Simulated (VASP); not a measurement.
Computed with PBE GGA, VASP's PBE PAW potentials (set 64) (plane waves; VASP).

The input files of a VASP run:

File POSCAR:
```
C
1
  0.0000000000   5.3241895722   5.3241895722
  5.3241895722   0.0000000000   5.3241895722
  5.3241895722   5.3241895722   0.0000000000
C
54
Direct
  0.0000000000   0.0000000000   0.0000000000
  0.0000000000   0.0000000000   0.3333333333
  0.0000000000   0.0000000000   0.6666666667
  0.0000000000   0.3333333333   0.0000000000
  0.0000000000   0.3333333333   0.3333333333
  0.0000000000   0.3333333333   0.6666666667
  0.0000000000   0.6666666667   0.0000000000
  0.0000000000   0.6666666667   0.3333333333
  0.0000000000   0.6666666667   0.6666666667
  0.3333333333   0.0000000000   0.0000000000
  0.3333333333   0.0000000000   0.3333333333
  0.3333333333   0.0000000000   0.6666666667
  0.3333333333   0.3333333333   0.0000000000
  0.3333333333   0.3333333333   0.3333333333
  0.3333333333   0.3333333333   0.6666666667
  0.3333333333   0.6666666667   0.0000000000
  0.3333333333   0.6666666667   0.3333333333
  0.3333333333   0.6666666667   0.6666666667
  0.6666666667   0.0000000000   0.0000000000
  0.6666666667   0.0000000000   0.3333333333
  0.6666666667   0.0000000000   0.6666666667
  0.6666666667   0.3333333333   0.0000000000
  0.6666666667   0.3333333333   0.3333333333
  0.6666666667   0.3333333333   0.6666666667
  0.6666666667   0.6666666667   0.0000000000
  0.6666666667   0.6666666667   0.3333333333
  0.6666666667   0.6666666667   0.6666666667
  0.0833333333   0.0833333333   0.0833333333
  0.0833333333   0.0833333333   0.4166666667
  0.0833333333   0.0833333333   0.7500000000
  0.0833333333   0.4166666667   0.0833333333
  0.0833333333   0.4166666667   0.4166666667
  0.0833333333   0.4166666667   0.7500000000
  0.0833333333   0.7500000000   0.0833333333
  0.0833333333   0.7500000000   0.4166666667
  0.0833333333   0.7500000000   0.7500000000
  0.4166666667   0.0833333333   0.0833333333
  0.4166666667   0.0833333333   0.4166666667
  0.4166666667   0.0833333333   0.7500000000
  0.4166666667   0.4166666667   0.0833333333
  0.4166666667   0.4166666667   0.4166666667
  0.4166666667   0.4166666667   0.7500000000
  0.4166666667   0.7500000000   0.0833333333
  0.4166666667   0.7500000000   0.4166666667
  0.4166666667   0.7500000000   0.7500000000
  0.7500000000   0.0833333333   0.0833333333
  0.7500000000   0.0833333333   0.4166666667
  0.7500000000   0.0833333333   0.7500000000
  0.7500000000   0.4166666667   0.0833333333
  0.7500000000   0.4166666667   0.4166666667
  0.7500000000   0.4166666667   0.7500000000
  0.7500000000   0.7500000000   0.0833333333
  0.7500000000   0.7500000000   0.4166666667
  0.7500000000   0.7500000000   0.7500000000
```

File QPOINTS:
```
k-points along high-symmetry lines
13
Line-mode
Cartesian
  0.000000   0.000000   0.000000 ! GAMMA
  0.000000   0.281733   0.000000 ! X

  0.000000   0.281733   0.000000 ! X
  0.070433   0.281733   0.070433 ! U

  0.211300   0.211300  -0.000000 ! K
  0.000000   0.000000   0.000000 ! GAMMA

  0.000000   0.000000   0.000000 ! GAMMA
  0.140867   0.140867   0.140867 ! L

  0.140867   0.140867   0.140867 ! L
  0.140867   0.281733  -0.000000 ! W

  0.140867   0.281733  -0.000000 ! W
  0.000000   0.281733   0.000000 ! X
```

INCAR:
```
# general
SYSTEM           = C
PREC             = Accurate
ENCUT            = 520   # plane-wave cut-off (eV)
LREAL            = .FALSE.   # projection in real space or not
LASPH            = .TRUE.   # aspherical one-centre terms

# electronic loop
EDIFF            = 1E-7
NELM             = 100   # most electronic steps
ALGO             = Normal   # blocked Davidson

# smearing
ISMEAR           = 0
SIGMA            = 0.05

# functional
GGA              = PE   # PBE

# ions
IBRION           = 6   # finite differences
NSW              = 1   # most ionic steps
ISIF             = 2   # forces and stress, cell fixed
POTIM            = 0.015   # step
NFREE            = 2

# output
LWAVE            = .FALSE.
LCHARG           = .FALSE.

# other
LPHON_DISPERSION = .TRUE.
```

File KPOINTS:
```
Automatic mesh
0
Gamma
4 4 4
0 0 0
```

POTCAR, in this order: C (PBE.64 set). Program: vasp_std.

Output

OSZICAR:
```
       N       E                     dE             d eps       ncg     rms          rms(c)
DAV:   1     0.743223045651E+03    0.74322E+03   -0.11730E+05  2176   0.157E+03
DAV:   2    -0.449705834221E+03   -0.11929E+04   -0.11505E+04  2688   0.298E+02
DAV:   3    -0.507711282414E+03   -0.58005E+02   -0.57608E+02  2624   0.642E+01
DAV:   4    -0.508826272040E+03   -0.11150E+01   -0.11104E+01  2688   0.921E+00
DAV:   5    -0.508858446547E+03   -0.32175E-01   -0.32126E-01  2632   0.144E+00    0.294E+01
DAV:   6    -0.495335640567E+03    0.13523E+02   -0.96171E+00  2456   0.792E+00    0.176E+01
DAV:   7    -0.490801417272E+03    0.45342E+01   -0.11501E+01  2352   0.883E+00    0.388E+00
DAV:   8    -0.490835834485E+03   -0.34417E-01   -0.25463E-01  2608   0.131E+00    0.183E-01
DAV:   9    -0.490836842918E+03   -0.10084E-02   -0.39171E-03  2624   0.185E-01    0.783E-02
DAV:  10    -0.490837334618E+03   -0.49170E-03   -0.41449E-04  2568   0.688E-02    0.195E-02
DAV:  11    -0.490837330379E+03    0.42381E-05   -0.33541E-05  2600   0.172E-02    0.242E-03
DAV:  12    -0.490837330955E+03   -0.57590E-06   -0.74085E-07  2632   0.255E-03    0.119E-03
DAV:  13    -0.490837330869E+03    0.85995E-07   -0.66714E-08  1648   0.748E-04
   1 F= -.49083733E+03 E0= -.49083733E+03  d E =-.319643E-17
 Found     1 degrees of freedom:
       N       E                     dE             d eps       ncg     rms          rms(c)
DAV:   1    -0.490831749184E+03    0.55818E-02   -0.51748E-01  5168   0.213E+00    0.136E-01
DAV:   2    -0.490832271072E+03   -0.52189E-03   -0.78631E-03  6008   0.251E-01    0.864E-02
DAV:   3    -0.490832164166E+03    0.10691E-03   -0.41868E-04  5904   0.678E-02    0.337E-02
DAV:   4    -0.490832163897E+03    0.26885E-06   -0.96283E-05  5888   0.273E-02    0.154E-02
DAV:   5    -0.490832163783E+03    0.11396E-06   -0.72821E-06  5920   0.815E-03    0.493E-03
DAV:   6    -0.490832163604E+03    0.17906E-06   -0.17693E-06  5992   0.425E-03    0.177E-03
DAV:   7    -0.490832163632E+03   -0.28334E-07   -0.18624E-07  3984   0.118E-03
   2 F= -.49083216E+03 E0= -.49083216E+03  d E =-.447018E-16
       N       E                     dE             d eps       ncg     rms          rms(c)
DAV:   1    -0.490831298513E+03    0.86509E-03   -0.15701E+00  5048   0.361E+00    0.273E-01
DAV:   2    -0.490832544827E+03   -0.12463E-02   -0.24243E-02  6024   0.437E-01    0.167E-01
DAV:   3    -0.490832159341E+03    0.38549E-03   -0.19324E-03  5904   0.143E-01    0.526E-02
DAV:   4    -0.490832163697E+03   -0.43560E-05   -0.38424E-04  5880   0.545E-02    0.309E-02
DAV:   5    -0.490832164316E+03   -0.61866E-06   -0.39060E-05  5912   0.177E-02    0.888E-03
DAV:   6    -0.490832163536E+03    0.78021E-06   -0.63942E-06  5856   0.777E-03    0.400E-03
DAV:   7    -0.490832163640E+03   -0.10443E-06   -0.58626E-07  5840   0.205E-03    0.781E-04
DAV:   8    -0.490832163641E+03   -0.10659E-08   -0.29344E-08  3352   0.553E-04
   3 F= -.49083216E+03 E0= -.49083216E+03  d E =-.152149E-15
```

**OUTCAR**
```
------------------------ aborting loop because EDIFF is reached ----------------------------------------
  FORCE on cell =-STRESS in cart. coord.  units (eV):
  Direction    XX          YY          ZZ          XY          YZ          ZX
  --------------------------------------------------------------------------------------
  Total       17.1263326     17.1329731     17.1329731      0.0000000     -0.0602186      0.0000000
  in kB       90.9043004     90.9395473     90.9395473      0.0000000     -0.3196325      0.0000000
  external PRESSURE =      90.9277984 kB  Pullay stress =       0.0000000 kB
  volume of cell :      301.85
      direct lattice vectors                 reciprocal lattice vectors
     0.000000000  5.324189572  5.324189572    -0.093911006  0.093911006  0.093911006
     5.324189572  0.000000000  5.324189572     0.093911006 -0.093911006  0.093911006
     5.324189572  5.324189572  0.000000000     0.093911006  0.093911006 -0.093911006
 POSITION                                       TOTAL-FORCE (eV/Angst)
 -----------------------------------------------------------------------------------
     -0.01500      0.00000      0.00000         0.689416      0.000000      0.000000
      1.77473      1.77473      0.00000        -0.023876     -0.025360     -0.010068
      3.54946      3.54946      0.00000        -0.024465     -0.026088      0.010177
      1.77473      0.00000      1.77473        -0.023876     -0.010068     -0.025360
      3.54946      1.77473      1.77473        -0.000909     -0.000655     -0.000655
      5.32419      3.54946      1.77473         0.023510      0.010232     -0.010232
      3.54946      0.00000      3.54946        -0.024465      0.010177     -0.026088
      5.32419      1.77473      3.54946         0.023510     -0.010232      0.010232
      7.09892      3.54946      3.54946        -0.000917     -0.000623     -0.000623
      0.00000      1.77473      1.77473         0.023269      0.010001      0.010001
      1.77473      3.54946      1.77473        -0.000917     -0.000612      0.000612
      3.54946      5.32419      1.77473        -0.024465     -0.010177      0.026088
      1.77473      1.77473      3.54946        -0.000917      0.000612     -0.000612
      3.54946      3.54946      3.54946        -0.000909      0.000655      0.000655
      5.32419      5.32419      3.54946        -0.001010      0.000000      0.000051
      3.54946      1.77473      5.32419        -0.024465      0.026088     -0.010177
      5.32419      3.54946      5.32419        -0.001010      0.000051      0.000000
      7.09892      5.32419      5.32419        -0.001837      0.000000      0.000000
      0.00000      3.54946      3.54946         0.023269     -0.010001     -0.010001
      1.77473      5.32419      3.54946        -0.023876      0.010068      0.025360
      3.54946      7.09892      3.54946        -0.000914     -0.000649      0.000649
      1.77473      3.54946      5.32419        -0.023876      0.025360      0.010068
      3.54946      5.32419      5.32419        -0.001719      0.000000      0.000000
      5.32419      7.09892      5.32419        -0.001010     -0.000051     -0.000000
      3.54946      3.54946      7.09892        -0.000914      0.000649     -0.000649
      5.32419      5.32419      7.09892        -0.001010     -0.000000     -0.000051
      7.09892      7.09892      7.09892        -0.000917      0.000623      0.000623
      0.88736      0.88736      0.88736        -0.141190     -0.035220     -0.035220
      2.66209      2.66209      0.88736        -0.002187     -0.002480      0.000044
      4.43682      4.43682      0.88736        -0.145726     -0.039762      0.039762
      2.66209      0.88736      2.66209        -0.002187      0.000044     -0.002480
      4.43682      2.66209      2.66209        -0.010071      0.000000      0.000000
      6.21155      4.43682      2.66209         0.002538      0.000441      0.001377
      4.43682      0.88736      4.43682        -0.145726      0.039762     -0.039762
      6.21155      2.66209      4.43682         0.002538      0.001377      0.000441
      7.98628      4.43682      4.43682         0.000676      0.001441      0.001441
      0.88736      2.66209      2.66209        -0.009788      0.000000      0.000000
      2.66209      4.43682      2.66209        -0.002187     -0.000044      0.002480
      4.43682      6.21155      2.66209         0.002737      0.000298     -0.001405
      2.66209      2.66209      4.43682        -0.002187      0.002480     -0.000044
      4.43682      4.43682      4.43682         0.000717      0.000275      0.000275
      6.21155      6.21155      4.43682         0.000751      0.000308     -0.000308
      4.43682      2.66209      6.21155         0.002737     -0.001405      0.000298
      6.21155      4.43682      6.21155         0.000751     -0.000308      0.000308
      7.98628      6.21155      6.21155         0.000676     -0.001441     -0.001441
      0.88736      4.43682      4.43682        -0.141190      0.035220      0.035220
      2.66209      6.21155      4.43682         0.000766      0.001344     -0.001344
      4.43682      7.98628      4.43682         0.002737      0.001405     -0.000298
      2.66209      4.43682      6.21155         0.000766     -0.001344      0.001344
      4.43682      6.21155      6.21155         0.000717     -0.000275     -0.000275
      6.21155      7.98628      6.21155         0.002538     -0.001377     -0.000441
      4.43682      4.43682      7.98628         0.002737     -0.000298      0.001405
      6.21155      6.21155      7.98628         0.002538     -0.000441     -0.001377
      7.98628      7.98628      7.98628         0.000815      0.000000      0.000000
 -----------------------------------------------------------------------------------
    total drift:                               -0.000102     -0.000000     -0.000000
  FREE ENERGIE OF THE ION-ELECTRON SYSTEM (eV)
  ---------------------------------------------------
  free  energy   TOTEN  =      -490.8321636414 eV

  energy  without entropy=     -490.8321636414  energy(sigma->0) =     -490.83216364
```
(Selected blocks of OUTCAR.)

The cell is a supercell, built from C (diamond).
